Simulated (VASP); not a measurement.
Take TlBr (CsCl type), against free atoms with fixed spin and no zero-point term, in VASP with PAW potentials, and its cohesive energy.

Problem. One run gives 3.14 eV/atom. Which level is it?
(A) RPBE
(B) LDA
(C) PBE
(D) HSE06

Solution. B, LDA.  The others give 2.25 (RPBE), 2.49 (HSE06), 2.53 (PBE).

Only levels that ran to the end are used. Left out are those held back, those with too coarse a band path, GW runs whose mesh misses a band edge, hybrids' fits of cells that aren't cubic and levels without matching references; a question may draw on a part of the rest.
